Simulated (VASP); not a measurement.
OSZICAR of a VASP run on O49Si24:

File OSZICAR:
```
...
RMM:   4    -0.572614425029E+03    0.43612E-04   -0.37226E-04   962   0.400E-02    0.480E-02
RMM:   5    -0.572614412629E+03    0.12401E-04   -0.19180E-04   945   0.291E-02    0.754E-02
RMM:   6    -0.572614384922E+03    0.27707E-04   -0.56866E-05   764   0.166E-02    0.236E-02
RMM:   7    -0.572614390797E+03   -0.58755E-05   -0.10158E-05   559   0.803E-03
  15 F= -.57261439E+03 E0= -.57260657E+03  d E =-.147557E-02  mag=     1.0000
       N       E                     dE             d eps       ncg     rms          rms(c)
DAV:   1    -0.572614200581E+03    0.18434E-03   -0.71631E-01   960   0.206E+00    0.158E-01
RMM:   2    -0.572615396891E+03   -0.11963E-02   -0.13199E-02   944   0.268E-01    0.816E-02
RMM:   3    -0.572615466142E+03   -0.69250E-04   -0.11314E-03   944   0.820E-02    0.775E-02
RMM:   4    -0.572615453432E+03    0.12710E-04   -0.23695E-04   968   0.310E-02    0.362E-02
RMM:   5    -0.572615435561E+03    0.17871E-04   -0.10861E-04   926   0.230E-02    0.392E-02
RMM:   6    -0.572615433830E+03    0.17317E-05   -0.26658E-05   605   0.117E-02
  16 F= -.57261543E+03 E0= -.57260767E+03  d E =-.104303E-02  mag=     1.0000
       N       E                     dE             d eps       ncg     rms          rms(c)
DAV:   1    -0.572614007013E+03    0.14285E-02   -0.10578E+00   960   0.251E+00    0.193E-01
RMM:   2    -0.572615773996E+03   -0.17670E-02   -0.19507E-02   944   0.326E-01    0.949E-02
RMM:   3    -0.572615878818E+03   -0.10482E-03   -0.16504E-03   944   0.994E-02    0.894E-02
RMM:   4    -0.572615864735E+03    0.14083E-04   -0.34836E-04   967   0.376E-02    0.442E-02
RMM:   5    -0.572615835777E+03    0.28959E-04   -0.15495E-04   944   0.277E-02    0.419E-02
RMM:   6    -0.572615837488E+03   -0.17108E-05   -0.38315E-05   679   0.140E-02
  17 F= -.57261584E+03 E0= -.57260818E+03  d E =-.144669E-02  mag=     1.0000
       N       E                     dE             d eps       ncg     rms          rms(c)
DAV:   1    -0.572615375540E+03    0.46024E-03   -0.10244E+00   960   0.247E+00    0.204E-01
RMM:   2    -0.572617092538E+03   -0.17170E-02   -0.19129E-02   944   0.323E-01    0.840E-02
RMM:   3    -0.572617187785E+03   -0.95247E-04   -0.15869E-03   944   0.988E-02    0.685E-02
RMM:   4    -0.572617188734E+03   -0.94875E-06   -0.35490E-04   962   0.380E-02    0.541E-02
RMM:   5    -0.572617158263E+03    0.30471E-04   -0.11796E-04   921   0.241E-02    0.257E-02
RMM:   6    -0.572617168478E+03   -0.10216E-04   -0.39551E-05   689   0.139E-02    0.152E-02
RMM:   7    -0.572617169302E+03   -0.82330E-06   -0.68600E-06   558   0.548E-03
  18 F= -.57261717E+03 E0= -.57260975E+03  d E =-.133181E-02  mag=     1.0000
       N       E                     dE             d eps       ncg     rms          rms(c)
DAV:   1    -0.572616834901E+03    0.33358E-03   -0.31337E-01   992   0.137E+00    0.112E-01
RMM:   2    -0.572617364013E+03   -0.52911E-03   -0.58592E-03   944   0.179E-01    0.490E-02
RMM:   3    -0.572617392712E+03   -0.28699E-04   -0.49389E-04   944   0.548E-02    0.440E-02
RMM:   4    -0.572617391495E+03    0.12173E-05   -0.10835E-04   905   0.209E-02    0.270E-02
RMM:   5    -0.572617382427E+03    0.90674E-05   -0.40215E-05   723   0.141E-02
  19 F= -.57261738E+03 E0= -.57261006E+03  d E =-.154494E-02  mag=     1.0000
       N       E                     dE             d eps       ncg     rms          rms(c)
DAV:   1    -0.572616631526E+03    0.75997E-03   -0.11139E+00   952   0.258E+00    0.219E-01
RMM:   2    -0.572618479606E+03   -0.18481E-02   -0.20734E-02   944   0.337E-01    0.988E-02
RMM:   3    -0.572618587154E+03   -0.10755E-03   -0.17781E-03   944   0.104E-01    0.105E-01
RMM:   4    -0.572618567502E+03    0.19652E-04   -0.38862E-04   965   0.397E-02    0.471E-02
RMM:   5    -0.572618538145E+03    0.29357E-04   -0.16379E-04   945   0.280E-02    0.452E-02
RMM:   6    -0.572618540586E+03   -0.24412E-05   -0.52656E-05   775   0.158E-02
  20 F= -.57261854E+03 E0= -.57261109E+03  d E =-.115816E-02  mag=     1.0000
       N       E                     dE             d eps       ncg     rms          rms(c)
DAV:   1    -0.572618320140E+03    0.21801E-03   -0.14954E-01  1056   0.946E-01    0.817E-02
RMM:   2    -0.572618572648E+03   -0.25251E-03   -0.28168E-03   944   0.124E-01    0.322E-02
RMM:   3    -0.572618588475E+03   -0.15827E-04   -0.23210E-04   944   0.381E-02    0.274E-02
RMM:   4    -0.572618589021E+03   -0.54605E-06   -0.54840E-05   737   0.147E-02
  21 F= -.57261859E+03 E0= -.57261126E+03  d E =-.120659E-02  mag=     1.0000
       N       E                     dE             d eps       ncg     rms          rms(c)
DAV:   1    -0.572617650035E+03    0.93844E-03   -0.10416E+00   952   0.249E+00    0.192E-01
RMM:   2    -0.572619357237E+03   -0.17072E-02   -0.18932E-02   944   0.320E-01    0.822E-02
RMM:   3    -0.572619450895E+03   -0.93658E-04   -0.15780E-03   945   0.976E-02    0.665E-02
RMM:   4    -0.572619450048E+03    0.84715E-06   -0.35661E-04   964   0.379E-02    0.593E-02
RMM:   5    -0.572619418458E+03    0.31590E-04   -0.11363E-04   919   0.235E-02    0.273E-02
RMM:   6    -0.572619425155E+03   -0.66966E-05   -0.41609E-05   704   0.140E-02
  22 F= -.57261943E+03 E0= -.57261219E+03  d E =-.836134E-03  mag=     1.0000
       N       E                     dE             d eps       ncg     rms          rms(c)
DAV:   1    -0.572619130841E+03    0.28762E-03   -0.21772E-01   960   0.114E+00    0.895E-02
RMM:   2    -0.572619496372E+03   -0.36553E-03   -0.40348E-03   944   0.148E-01    0.368E-02
RMM:   3    -0.572619520638E+03   -0.24267E-04   -0.33190E-04   944   0.451E-02    0.248E-02
RMM:   4    -0.572619518550E+03    0.20881E-05   -0.75103E-05   850   0.185E-02
  23 F= -.57261952E+03 E0= -.57261247E+03  d E =-.929529E-03  mag=     1.0000
       N       E                     dE             d eps       ncg     rms          rms(c)
DAV:   1    -0.572618983897E+03    0.53674E-03   -0.65453E-01   952   0.197E+00    0.190E-01
RMM:   2    -0.572620108006E+03   -0.11241E-02   -0.12721E-02   944   0.262E-01    0.867E-02
RMM:   3    -0.572620144339E+03   -0.36333E-04   -0.11285E-03   944   0.810E-02    0.773E-02
RMM:   4    -0.572620135865E+03    0.84745E-05   -0.24499E-04   950   0.320E-02    0.407E-02
RMM:   5    -0.572620122840E+03    0.13024E-04   -0.10110E-04   907   0.217E-02    0.308E-02
RMM:   6    -0.572620123717E+03   -0.87637E-06   -0.28842E-05   617   0.112E-02
  24 F= -.57262012E+03 E0= -.57261311E+03  d E =-.605166E-03  mag=     1.0000
       N       E                     dE             d eps       ncg     rms          rms(c)
DAV:   1    -0.572620122006E+03    0.83428E-06   -0.50475E-03  1088   0.173E-01    0.178E-02
RMM:   2    -0.572620130623E+03   -0.86174E-05   -0.96803E-05   911   0.229E-02    0.192E-02
RMM:   3    -0.572620130283E+03    0.33998E-06   -0.10535E-05   557   0.743E-03    0.630E-03
RMM:   4    -0.572620129942E+03    0.34140E-06   -0.16946E-06   535   0.292E-03
  25 F= -.57262013E+03 E0= -.57261316E+03  d E =-.611392E-03  mag=     1.0000
       N       E                     dE             d eps       ncg     rms          rms(c)
DAV:   1    -0.572619961280E+03    0.16900E-03   -0.39676E-01   952   0.154E+00    0.143E-01
RMM:   2    -0.572620641642E+03   -0.68036E-03   -0.75233E-03   944   0.201E-01    0.868E-02
RMM:   3    -0.572620670621E+03   -0.28978E-04   -0.70718E-04   944   0.631E-02    0.714E-02
RMM:   4    -0.572620656239E+03    0.14381E-04   -0.13994E-04   937   0.244E-02    0.304E-02
RMM:   5    -0.572620653933E+03    0.23066E-05   -0.66663E-05   852   0.168E-02
  26 F= -.57262065E+03 E0= -.57261378E+03  d E =-.523991E-03  mag=     1.0000
       N       E                     dE             d eps       ncg     rms          rms(c)
DAV:   1    -0.572620493659E+03    0.16258E-03   -0.11119E-01   960   0.813E-01    0.802E-02
RMM:   2    -0.572620684631E+03   -0.19097E-03   -0.21101E-03   944   0.106E-01    0.609E-02
RMM:   3    -0.572620691744E+03   -0.71129E-05   -0.21678E-04   946   0.342E-02    0.359E-02
RMM:   4    -0.572620688012E+03    0.37315E-05   -0.40461E-05   677   0.133E-02
  27 F= -.57262069E+03 E0= -.57261367E+03  d E =-.558070E-03  mag=     1.0000
       N       E                     dE             d eps       ncg     rms          rms(c)
DAV:   1    -0.572620633096E+03    0.58648E-04   -0.28098E-01   952   0.129E+00    0.104E-01
RMM:   2    -0.572621094614E+03   -0.46152E-03   -0.50416E-03   944   0.164E-01    0.564E-02
RMM:   3    -0.572621115938E+03   -0.21324E-04   -0.46351E-04   946   0.511E-02    0.506E-02
RMM:   4    -0.572621111053E+03    0.48854E-05   -0.97063E-05   897   0.198E-02
  28 F= -.57262111E+03 E0= -.57261413E+03  d E =-.423041E-03  mag=     1.0000
       N       E                     dE             d eps       ncg     rms          rms(c)
DAV:   1    -0.572620799114E+03    0.31682E-03   -0.27121E-01   952   0.127E+00    0.107E-01
RMM:   2    -0.572621249937E+03   -0.45082E-03   -0.48512E-03   944   0.160E-01    0.987E-02
RMM:   3    -0.572621253036E+03   -0.30986E-05   -0.47562E-04   946   0.506E-02    0.484E-02
RMM:   4    -0.572621245306E+03    0.77300E-05   -0.91417E-05   887   0.199E-02
  29 F= -.57262125E+03 E0= -.57261424E+03  d E =-.557293E-03  mag=     1.0000
       N       E                     dE             d eps       ncg     rms          rms(c)
DAV:   1    -0.572621300321E+03   -0.47285E-04   -0.22674E-01   952   0.116E+00    0.113E-01
RMM:   2    -0.572621693841E+03   -0.39352E-03   -0.41895E-03   944   0.150E-01    0.111E-01
RMM:   3    -0.572621685851E+03    0.79904E-05   -0.45333E-04   946   0.483E-02    0.440E-02
RMM:   4    -0.572621678625E+03    0.72257E-05   -0.83485E-05   877   0.193E-02
  30 F= -.57262168E+03 E0= -.57261476E+03  d E =-.433319E-03  mag=     1.0000
```

Task: Which electronic solver shows in the log?

Result: Both do: each ionic step opens with blocked Davidson (DAV) and goes on with RMM-DIIS (RMM). The INCAR had ALGO = Fast.

Task: How was spin treated?

Result: Collinear spin (ISPIN = 2): the summary line carries one mag value, 1.00 μB in the cell.

Task: Can the final energy be trusted as converged?

Result: Self-consistency was reached. It stopped with EDIFF = 1E-5, NELM = 100, NSW = 120 and EDIFFG = -0.03 after 30 ionic steps (PBE GGA, plane waves, VASP's PBE PAW potentials (set 64)).  The cell is charged, with a uniform compensating background. The supercell is sampled at Γ alone, which is coarse: total energies, pressure and levels can be off, energies of defects by several tenths of an eV.

The cell is a supercell with a defect, built from SiO2 (quartz): O_i, charge +1. The total moment is imposed (NUPDOWN), so this need not be the lowest spin state.
